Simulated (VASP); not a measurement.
Computed with MS2 meta-GGA, VASP's PBE PAW potentials (set 64) (plane waves; VASP 6.6.1).

VASP input:

**INCAR**
```
SYSTEM = HfO2
PREC = Accurate
ENCUT = 520
EDIFF = 1E-7
NELM = 100
ALGO = Normal
LREAL = .FALSE.
LASPH = .TRUE.
ISMEAR = -5
METAGGA = MS2
LMIXTAU = .TRUE.
LMAXMIX = 6
LWAVE = .FALSE.
LCHARG = .FALSE.
LORBIT = 11
NEDOS = 601
ISIF = 2
LEFG = .TRUE.
```

**POSCAR**
```
HfO2
1
    0.0000000000     2.5125290153     2.5125290153
    2.5125290153     0.0000000000     2.5125290153
    2.5125290153     2.5125290153     0.0000000000
Hf O
1 2
Direct
  0.0000000000   0.0000000000   0.0000000000
  0.2500000000   0.2500000000   0.2500000000
  0.7500000000   0.7500000000   0.7500000000
```

File KPOINTS:
```
Automatic mesh
0
G
9 9 9
```

### KPOINTS_OPT
```
k-points along high-symmetry lines
10
Line-mode
Reciprocal
  0.000000   0.000000   0.000000 ! GAMMA
  0.500000   0.000000   0.500000 ! X

  0.500000   0.000000   0.500000 ! X
  0.625000   0.250000   0.625000 ! U

  0.375000   0.375000   0.750000 ! K
  0.000000   0.000000   0.000000 ! GAMMA

  0.000000   0.000000   0.000000 ! GAMMA
  0.500000   0.500000   0.500000 ! L

  0.500000   0.500000   0.500000 ! L
  0.500000   0.250000   0.750000 ! W

  0.500000   0.250000   0.750000 ! W
  0.500000   0.000000   0.500000 ! X
```

POTCAR, in this order: Hf_pv O (PBE.64 set). Program: vasp_std.

The run wrote:

**OSZICAR**
```
       N       E                     dE             d eps       ncg     rms          rms(c)
DAV:   1     0.887680045700E+02    0.88768E+02   -0.12370E+04  1050   0.140E+03
DAV:   2    -0.413489065262E+02   -0.13012E+03   -0.12845E+03  1344   0.313E+02
DAV:   3    -0.446855881018E+02   -0.33367E+01   -0.33348E+01  1351   0.514E+01
DAV:   4    -0.446984388385E+02   -0.12851E-01   -0.12850E-01  1302   0.339E+00
DAV:   5    -0.446985264106E+02   -0.87572E-04   -0.87571E-04  1344   0.247E-01    0.582E+01
DAV:   6    -0.150180765356E+02    0.29680E+02   -0.17189E+01  1176   0.429E+01    0.438E+01
DAV:   7    -0.287966033893E+02   -0.13779E+02   -0.48248E+00  1050   0.295E+01    0.138E+01
DAV:   8    -0.165873881931E+02    0.12209E+02   -0.69216E+00  1050   0.271E+01    0.140E+01
DAV:   9    -0.176648941760E+02   -0.10775E+01   -0.65539E+00  1155   0.202E+01    0.367E+00
DAV:  10    -0.182267552614E+02   -0.56186E+00   -0.12906E-01  1316   0.400E+00    0.331E+00
DAV:  11    -0.184498972308E+02   -0.22314E+00   -0.16999E-01  1113   0.413E+00    0.168E+00
DAV:  12    -0.184576883989E+02   -0.77912E-02   -0.96388E-02  1351   0.240E+00    0.165E+00
DAV:  13    -0.184725535285E+02   -0.14865E-01   -0.17362E-01  1064   0.427E+00    0.135E+00
DAV:  14    -0.184727340657E+02   -0.18054E-03   -0.78301E-03  1162   0.908E-01    0.127E+00
DAV:  15    -0.184711107078E+02    0.16234E-02   -0.18967E-03  1288   0.363E-01    0.716E-01
DAV:  16    -0.184708681139E+02    0.24259E-03   -0.34910E-03  1092   0.448E-01    0.174E-01
DAV:  17    -0.184706434737E+02    0.22464E-03   -0.98833E-04  1288   0.269E-01    0.364E-02
DAV:  18    -0.184706975854E+02   -0.54112E-04   -0.64372E-05  1141   0.961E-02    0.543E-02
DAV:  19    -0.184707056114E+02   -0.80260E-05   -0.26368E-05  1092   0.596E-02    0.234E-02
DAV:  20    -0.184707065387E+02   -0.92733E-06   -0.19848E-06  1218   0.150E-02    0.111E-02
DAV:  21    -0.184707046712E+02    0.18675E-05   -0.18982E-06  1176   0.115E-02    0.743E-03
DAV:  22    -0.184707054898E+02   -0.81859E-06   -0.82459E-07  1239   0.669E-03    0.895E-04
DAV:  23    -0.184707055944E+02   -0.10466E-06   -0.15879E-08   602   0.114E-03    0.506E-04
DAV:  24    -0.184707055912E+02    0.32358E-08   -0.96305E-09   616   0.883E-04
   1 F= -.18470706E+02 E0= -.18470706E+02  d E =0.000000E+00
       N       E                     dE             ncg
       N       E                     dE             ncg
```

**OUTCAR**
```
------------------------ aborting loop because EDIFF is reached ----------------------------------------
  FORCE on cell =-STRESS in cart. coord.  units (eV):
  Direction    XX          YY          ZZ          XY          YZ          ZX
  --------------------------------------------------------------------------------------
  Total       -0.0030795     -0.0030795     -0.0030795      0.0000000     -0.0000000      0.0000000
  in kB       -0.1555359     -0.1555359     -0.1555359      0.0000000     -0.0000000      0.0000000
  external PRESSURE =      -0.1555359 kB  Pullay stress =       0.0000000 kB
  volume of cell :       31.72
      direct lattice vectors                 reciprocal lattice vectors
     0.000000000  2.512529015  2.512529015    -0.199002677  0.199002677  0.199002677
     2.512529015  0.000000000  2.512529015     0.199002677 -0.199002677  0.199002677
     2.512529015  2.512529015  0.000000000     0.199002677  0.199002677 -0.199002677
 POSITION                                       TOTAL-FORCE (eV/Angst)
 -----------------------------------------------------------------------------------
      0.00000      0.00000      0.00000        -0.000000     -0.000000     -0.000000
      1.25626      1.25626      1.25626        -0.000000     -0.000000      0.000000
      3.76879      3.76879      3.76879         0.000000      0.000000     -0.000000
 -----------------------------------------------------------------------------------
    total drift:                                0.000000      0.000000      0.000000
  FREE ENERGIE OF THE ION-ELECTRON SYSTEM (eV)
  ---------------------------------------------------
  free  energy   TOTEN  =       -18.4707055912 eV

  energy  without entropy=      -18.4707055912  energy(sigma->0) =      -18.47070559

 total charge

# of ion       s       p       d       tot
------------------------------------------
    1        0.268   6.594   1.394   8.257
    2        1.592   3.581   0.000   5.173
    3        1.592   3.581   0.000   5.173
--------------------------------------------------
tot          3.452  13.757   1.394  18.603

 Electric field gradients after diagonalization (V/A^2)
 (convention: |V_zz| > |V_xx| > |V_yy|)
----------------------------------------------------------------------
 ion       V_xx      V_yy      V_zz     asymmetry (V_yy - V_xx)/ V_zz
----------------------------------------------------------------------
   1      -0.000    -0.000     0.001       0.000
   2       0.002     0.002    -0.004       0.000
   3       0.002     0.002    -0.004       0.000
```
(Selected blocks of OUTCAR.)

OUTCAR:
```
 val. band max:        4.1638689310   @ k =  -0.4444   0.4444   0.0000

 cond. band min:       8.2785420263   @ k =   0.4444   0.4444   0.0000


 Fermi energy:         4.2285681125

 k-point     1 :       0.0000    0.0000    0.0000
  band No.  band energies     occupation
      1     -25.2403      2.00000
      2     -25.2403      2.00000
      3     -25.2403      2.00000
      4     -15.8862      2.00000
      5     -12.8686      2.00000
      6      -1.3665      2.00000
      7      -1.3665      2.00000
      8      -1.3665      2.00000
      9       3.5823      2.00000
     10       3.5823      2.00000
     11       3.5823      2.00000
     12       8.3083      0.00000
     13       8.3083      0.00000
     14      10.3882      0.00000
     15      15.3856      0.00000

 k-point     2 :       0.1111    0.0000    0.0000
  band No.  band energies     occupation
      1     -25.3121      2.00000
      2     -25.2472      2.00000
      3     -25.2472      2.00000
      4     -15.7033      2.00000
      5     -13.0036      2.00000
      6      -1.2407      2.00000
      7      -1.2407      2.00000
      8      -1.0196      2.00000
      9       3.1939      2.00000
     10       3.3429      2.00000
     11       3.3429      2.00000
     12       8.5559      0.00000
     13       8.5559      0.00000
     14      10.9082      0.00000
     15      14.7421      0.00000

 k-point     3 :       0.2222    0.0000    0.0000
  band No.  band energies     occupation
      1     -25.4853      2.00000
      2     -25.2646      2.00000
      3     -25.2646      2.00000
      4     -15.2560      2.00000
      5     -13.2934      2.00000
      6      -0.9156      2.00000
      7      -0.9156      2.00000
      8      -0.1637      2.00000
      9       2.3724      2.00000
     10       2.8640      2.00000
     11       2.8640      2.00000
     12       8.9851      0.00000
     13       8.9851      0.00000
     14      11.6450      0.00000
     15      13.9982      0.00000
...
```

Unless said otherwise, spin-orbit coupling is left out, though it shifts the bands of the heavy elements here.

The compound is HfO2 in the fluorite structure, the high-temperature cubic form, which is unstable at 0 K; the monoclinic form is the stable one. It was relaxed first. The band edges printed above are those of the 9×9×9 mesh, which misses X; along the band path both edges lie at X, with a direct gap of 4.00 eV. The electric field gradients are zero by symmetry at all sites, so the few thousandths printed are numerical noise.
